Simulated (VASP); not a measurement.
Output of a VASP run:

OSZICAR:
```
       N       E                     dE             d eps       ncg     rms          rms(c)
DAV:   1     0.280862817405E+03    0.28086E+03   -0.16817E+04  2504   0.120E+03
DAV:   2    -0.679587391336E+01   -0.28766E+03   -0.28211E+03  3500   0.256E+02
DAV:   3    -0.305746460628E+02   -0.23779E+02   -0.23665E+02  2960   0.787E+01
DAV:   4    -0.313612932735E+02   -0.78665E+00   -0.78516E+00  3768   0.138E+01
DAV:   5    -0.313774742601E+02   -0.16181E-01   -0.16175E-01  3336   0.188E+00    0.136E+01
DAV:   6    -0.309823279396E+02    0.39515E+00   -0.61731E-01  2940   0.336E+00    0.828E+00
DAV:   7    -0.309295012188E+02    0.52827E-01   -0.52918E-01  3264   0.334E+00    0.115E+00
DAV:   8    -0.309272715208E+02    0.22297E-02   -0.48385E-02  2976   0.111E+00    0.598E-01
DAV:   9    -0.309281991309E+02   -0.92761E-03   -0.57105E-03  3400   0.333E-01    0.229E-01
DAV:  10    -0.309286882415E+02   -0.48911E-03   -0.51903E-04  2912   0.124E-01    0.877E-02
DAV:  11    -0.309292322974E+02   -0.54406E-03   -0.50314E-04  2864   0.115E-01    0.290E-02
DAV:  12    -0.309293049307E+02   -0.72633E-04   -0.71418E-05  3016   0.459E-02    0.230E-02
DAV:  13    -0.309293158838E+02   -0.10953E-04   -0.10391E-05  3008   0.155E-02    0.127E-02
DAV:  14    -0.309293173205E+02   -0.14367E-05   -0.27480E-06  2456   0.811E-03    0.285E-03
DAV:  15    -0.309293171755E+02    0.14502E-06   -0.44564E-07  1816   0.327E-03
   1 F= -.30929317E+02 E0= -.30929317E+02  d E =-.996492E-20  mag=    -0.0000     0.0000     0.0000
       N       E                     dE             ncg
       N       E                     dE             ncg
```

File OUTCAR:
```
------------------------ aborting loop because EDIFF is reached ----------------------------------------
  FORCE on cell =-STRESS in cart. coord.  units (eV):
  Direction    XX          YY          ZZ          XY          YZ          ZX
  --------------------------------------------------------------------------------------
  Total       -0.0551115     -0.0881367      0.0153749      0.0000000      0.0000000     -0.0071900
  in kB       -0.5130300     -0.8204600      0.1431243      0.0000000      0.0000000     -0.0669309
  external PRESSURE =      -0.3967886 kB  Pullay stress =       0.0000000 kB
  volume of cell :      172.11
      direct lattice vectors                 reciprocal lattice vectors
     4.560380708 -2.370329120 -0.009984677     0.109765766 -0.210941171  0.057456375
     4.560380708  2.370329120 -0.009984677     0.109765766  0.210941171  0.057456375
    -4.171954981  0.000000000  7.970183176     0.000275019  0.000000000  0.125611588
 POSITION                                       TOTAL-FORCE (eV/Angst)
 -----------------------------------------------------------------------------------
      3.51739      1.69990      1.98256         0.000000      0.016036     -0.000000
      1.43141     -1.69990      5.96765        -0.000000     -0.016036     -0.000000
     -0.97667     -0.68021      7.79309        -0.005819     -0.002318      0.017831
      5.92548      0.68021      0.15713         0.005819      0.002318     -0.017831
      3.83950     -0.68021      4.14222         0.005819     -0.002318     -0.017831
      1.10931      0.68021      3.80800        -0.005819      0.002318      0.017831
 -----------------------------------------------------------------------------------
    total drift:                                0.000000     -0.000000     -0.000000
  FREE ENERGIE OF THE ION-ELECTRON SYSTEM (eV)
  ---------------------------------------------------
  free  energy   TOTEN  =       -30.9293171755 eV

  energy  without entropy=      -30.9293171755  energy(sigma->0) =      -30.92931718

 Ion:    1  E_soc:     -0.3914343

 Ion:    2  E_soc:     -0.3914343

 Ion:    3  E_soc:     -0.0020113

 Ion:    4  E_soc:     -0.0020113

 Ion:    5  E_soc:     -0.0020113

 Ion:    6  E_soc:     -0.0020113
```
(Selected blocks of OUTCAR.)

File POSCAR:
```
BaS2
1
    4.5603807082    -2.3703291202    -0.0099846769
    4.5603807082     2.3703291202    -0.0099846769
   -4.1719549813     0.0000000000     7.9701831765
Ba S
2 4
Direct
  0.1414213976   0.8585786024   0.2500000000
  0.8585786024   0.1414213976   0.7500000000
  0.4840421973   0.1970732964   0.9786335548
  0.5159578027   0.8029267036   0.0213664452
  0.8029267036   0.5159578027   0.5213664452
  0.1970732964   0.4840421973   0.4786335548
```

Problem. Reconstruct the remaining input files.

Solution. Several could match; the one computed here: the input of the run itself, PBEsol GGA with spin-orbit coupling, plane waves, VASP's PBE PAW potentials (set 64).

**INCAR**
```
SYSTEM = BaS2
PREC = Accurate
ENCUT = 400
EDIFF = 1E-6
NELM = 100
ALGO = Normal
LREAL = .FALSE.
LASPH = .TRUE.
ISMEAR = 0
SIGMA = 0.05
GGA = PS
LMAXMIX = 4
LWAVE = .FALSE.
LCHARG = .FALSE.
LSORBIT = .TRUE.
MAGMOM = 0 0 0 0 0 0 0 0 0 0 0 0 0 0 0 0 0 0
GGA_COMPAT = .FALSE.
```

File KPOINTS_OPT:
```
k-points along high-symmetry lines
5
Line-mode
Reciprocal
  0.000000   0.000000   0.000000 ! GAMMA
 -0.334332   0.334332   0.000000 ! C

 -0.665668  -0.334332   0.000000 ! C_2
 -0.500000  -0.500000   0.000000 ! Y_2

 -0.500000  -0.500000   0.000000 ! Y_2
  0.000000   0.000000   0.000000 ! GAMMA

  0.000000   0.000000   0.000000 ! GAMMA
 -0.500000  -0.500000   0.500000 ! M_2

 -0.500000  -0.500000   0.500000 ! M_2
 -0.706373  -0.293627   0.500000 ! D

 -0.293627   0.293627   0.500000 ! D_2
  0.000000   0.000000   0.500000 ! A

  0.000000   0.000000   0.500000 ! A
  0.000000   0.000000   0.000000 ! GAMMA

 -0.500000   0.000000   0.500000 ! L_2
  0.000000   0.000000   0.000000 ! GAMMA

  0.000000   0.000000   0.000000 ! GAMMA
 -0.500000   0.000000   0.000000 ! V_2
```

File KPOINTS:
```
Automatic mesh
0
Gamma
5 5 3
0 0 0
```

POTCAR, in this order: Ba_sv S (PBE.64 set). Program: vasp_ncl.

The structure comes from a computed database's BaS2 entry (C2/c); how it stands against other phases isn't given here. It was relaxed first.
